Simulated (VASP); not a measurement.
All values below come from PBE GGA with D3 dispersion (zero damping), VASP's PBE PAW potentials (set 64) (plane waves; VASP).

A VASP calculation is set up with these files.

File POSCAR:
```
Mg3Sb2
1.0
  2.3204348386  -4.0191111971   0.0000000000
  2.3204348386   4.0191111971   0.0000000000
  0.0000000000   0.0000000000   7.3422749621
Mg Sb
3 2
Direct
  0.0000000000   0.0000000000   1.0000000000
  0.3333330000   0.6666670000   0.6324100700
  0.6666670000   0.3333330000   0.3675899300
  0.3333330000   0.6666670000   0.2253439160
  0.6666670000   0.3333330000   0.7746560840
```

File KPOINTS:
```
kpoints
0
G
 6 6 3
0 0 0
```

**INCAR**
```
SYSTEM = Mg3Sb2
PREC = Accurate
ENCUT = 520
EDIFF = 1E-7
NELM = 100
ALGO = Normal
LREAL = .FALSE.
LASPH = .TRUE.
ISMEAR = 0
SIGMA = 0.05
GGA = PE
IVDW = 11
LMAXMIX = 4
LWAVE = .FALSE.
LCHARG = .FALSE.
ISIF = 4
IBRION = 2
NSW = 30
EDIFFG = -0.01
```

POTCAR, in this order: Mg Sb (PBE.64 set). Program: vasp_std.

The resulting files:

### OSZICAR
```
       N       E                     dE             d eps       ncg     rms          rms(c)
DAV:   1     0.472749890685E+02    0.47275E+02   -0.50759E+03   408   0.991E+02
DAV:   2    -0.113365661578E+02   -0.58612E+02   -0.54371E+02   524   0.137E+02
DAV:   3    -0.151580892331E+02   -0.38215E+01   -0.37162E+01   524   0.368E+01
DAV:   4    -0.152241918618E+02   -0.66103E-01   -0.66038E-01   492   0.551E+00
DAV:   5    -0.152253072784E+02   -0.11154E-02   -0.11154E-02   492   0.849E-01    0.429E+00
DAV:   6    -0.147090394521E+02    0.51627E+00   -0.73593E-01   452   0.392E+00    0.261E+00
DAV:   7    -0.146039206356E+02    0.10512E+00   -0.47677E-01   476   0.328E+00    0.102E+00
DAV:   8    -0.146031081336E+02    0.81250E-03   -0.22126E-02   456   0.942E-01    0.496E-02
DAV:   9    -0.146031101588E+02   -0.20252E-05   -0.65938E-04   504   0.192E-01    0.295E-02
DAV:  10    -0.146031740892E+02   -0.63930E-04   -0.11252E-04   444   0.691E-02    0.955E-03
DAV:  11    -0.146031876090E+02   -0.13520E-04   -0.21747E-05   464   0.295E-02    0.736E-03
DAV:  12    -0.146031885423E+02   -0.93330E-06   -0.46314E-06   472   0.123E-02    0.366E-03
DAV:  13    -0.146031887635E+02   -0.22127E-06   -0.52307E-07   456   0.456E-03    0.597E-04
DAV:  14    -0.146031886825E+02    0.81088E-07   -0.15845E-07   388   0.225E-03
   1 F= -.15806235E+02 E0= -.15806191E+02  d E =-.158062E+02
       N       E                     dE             d eps       ncg     rms          rms(c)
DAV:   1    -0.146039989401E+02   -0.81018E-03   -0.28593E-02   424   0.106E+00    0.428E-02
DAV:   2    -0.146040349580E+02   -0.36018E-04   -0.12386E-03   484   0.209E-01    0.233E-02
DAV:   3    -0.146039965418E+02    0.38416E-04   -0.76275E-05   472   0.511E-02    0.730E-03
DAV:   4    -0.146039942163E+02    0.23254E-05   -0.13020E-05   496   0.202E-02    0.237E-03
DAV:   5    -0.146039942675E+02   -0.51123E-07   -0.64418E-07   480   0.514E-03
   2 F= -.15808009E+02 E0= -.15807982E+02  d E =-.177365E-02
       N       E                     dE             d eps       ncg     rms          rms(c)
DAV:   1    -0.146034742020E+02    0.52001E-03   -0.20684E-01   428   0.285E+00    0.117E-01
DAV:   2    -0.146037114531E+02   -0.23725E-03   -0.90066E-03   484   0.562E-01    0.629E-02
DAV:   3    -0.146034236078E+02    0.28785E-03   -0.55530E-04   464   0.138E-01    0.202E-02
DAV:   4    -0.146034031821E+02    0.20426E-04   -0.97766E-05   492   0.553E-02    0.615E-03
DAV:   5    -0.146034032380E+02   -0.55902E-07   -0.50648E-06   492   0.143E-02    0.365E-03
DAV:   6    -0.146034032998E+02   -0.61831E-07   -0.35259E-07   456   0.365E-03
   3 F= -.15809995E+02 E0= -.15809990E+02  d E =-.375962E-02
       N       E                     dE             d eps       ncg     rms          rms(c)
DAV:   1    -0.146035705885E+02   -0.16735E-03   -0.40713E-03   472   0.384E-01    0.271E-02
DAV:   2    -0.146035387996E+02    0.31789E-04   -0.22151E-04   452   0.930E-02    0.160E-02
DAV:   3    -0.146035185698E+02    0.20230E-04   -0.44839E-05   500   0.362E-02    0.401E-03
DAV:   4    -0.146035178652E+02    0.70462E-06   -0.56939E-06   448   0.142E-02    0.137E-03
DAV:   5    -0.146035178634E+02    0.18205E-08   -0.49628E-07   488   0.418E-03
   4 F= -.15810107E+02 E0= -.15810101E+02  d E =-.112255E-03
```

File OUTCAR:
```
------------------------ aborting loop because EDIFF is reached ----------------------------------------
 Edisp (eV)   -1.20659
  FORCE on cell =-STRESS in cart. coord.  units (eV):
  Direction    XX          YY          ZZ          XY          YZ          ZX
  --------------------------------------------------------------------------------------
  Total      -1.98739    -1.98739    -2.01888     0.00000     0.00000     0.00000
  in kB     -23.25052   -23.25052   -23.61892     0.00000     0.00000     0.00000
  external pressure =      -23.37 kB  Pullay stress =        0.00 kB
  volume of cell :      136.95
      direct lattice vectors                 reciprocal lattice vectors
     2.314978833 -4.009661084 -0.000000000     0.215984696 -0.124698819 -0.000000000
     2.314978833  4.009661084  0.000000000     0.215984696  0.124698819 -0.000000000
     0.000000000  0.000000000  7.376924758     0.000000000 -0.000000000  0.135557842
 POSITION                                       TOTAL-FORCE (eV/Angst)
 -----------------------------------------------------------------------------------
      0.00000      0.00000      0.00000        -0.000000     -0.000000      0.000000
      2.31498      1.33656      4.66706         0.000000      0.000000      0.004526
      2.31498     -1.33656      2.70986        -0.000000     -0.000000     -0.004526
      2.31498      1.33656      1.68749         0.000000      0.000000      0.002263
      2.31498     -1.33656      5.68943        -0.000000     -0.000000     -0.002263
 -----------------------------------------------------------------------------------
    total drift:                               -0.000000     -0.000000      0.000000
  FREE ENERGIE OF THE ION-ELECTRON SYSTEM (eV)
  ---------------------------------------------------
  free  energy   TOTEN  =       -15.8101068978 eV

  energy  without entropy=      -15.8100943998  energy(sigma->0) =      -15.81010065

 reached required accuracy - stopping structural energy minimisation
```
(Selected blocks of OUTCAR.)

### CONTCAR
```
Mg3Sb2
   1.00000000000000
     2.3149788329127428   -4.0096610838522322   -0.0000000000000000
     2.3149788329127428    4.0096610838522322    0.0000000000000000
     0.0000000000000000    0.0000000000000000    7.3769247584981992
  Mg              Sb
     3     2
Direct
     0.0000000000000000    0.0000000000000000    0.0000000000000000
     0.3333330000000032    0.6666669999999968    0.6326572307877854
     0.6666669999999968    0.3333330000000032    0.3673427692122146
     0.3333330000000032    0.6666669999999968    0.2287527977819456
     0.6666669999999968    0.3333330000000032    0.7712472022180544
```

OUTCAR:
```
 val. band max:        4.0741598051   @ k =   0.0000   0.0000   0.0000

 cond. band min:       4.2909017963   @ k =   0.5000   0.0000   0.3333


 Fermi energy:         4.1720047193

 k-point     1 :       0.0000    0.0000    0.0000
  band No.  band energies     occupation
      1      -5.9696      2.00000
      2      -4.8421      2.00000
      3      -0.6318      2.00000
      4       3.0890      2.00000
      5       3.0890      2.00000
      6       3.7472      2.00000
      7       3.7472      2.00000
      8       4.0742      1.99435
      9       4.9817      0.00000
     10       5.2860      0.00000
     11       7.1517      0.00000
     12       7.1517      0.00000

 k-point     2 :       0.1667    0.0000    0.0000
  band No.  band energies     occupation
      1      -5.7915      2.00000
      2      -4.7409      2.00000
      3      -0.4001      2.00000
      4       1.7320      2.00000
      5       2.4454      2.00000
      6       2.6643      2.00000
      7       3.6887      2.00000
      8       3.8281      2.00000
      9       5.7333      0.00000
     10       6.1267      0.00000
     11       6.9698      0.00000
     12       7.4275      0.00000

 k-point     3 :       0.3333    0.0000    0.0000
  band No.  band energies     occupation
      1      -5.3280      2.00000
      2      -4.5627      2.00000
      3       0.1091      2.00000
      4       0.3675      2.00000
      5       1.0561      2.00000
      6       2.1382      2.00000
      7       2.9095      2.00000
      8       3.3989      2.00000
      9       4.8267      0.00000
     10       6.1384      0.00000
     11       6.5261      0.00000
     12       7.1180      0.00000

 k-point     4 :       0.5000    0.0000    0.0000
  band No.  band energies     occupation
      1      -4.9492      2.00000
      2      -4.5680      2.00000
      3      -0.3939      2.00000
      4       0.4538      2.00000
      5       1.0141      2.00000
      6       1.9389      2.00000
...
```

Unless said otherwise, spin-orbit coupling is left out, though it shifts the bands of the heavy elements here.

The compound is Mg3Sb2 in the a-la2o3 structure. This cell is one point of a volume scan, at 1.06 of the reference volume. Symmetry was kept, so distortions that lower it aren't found.
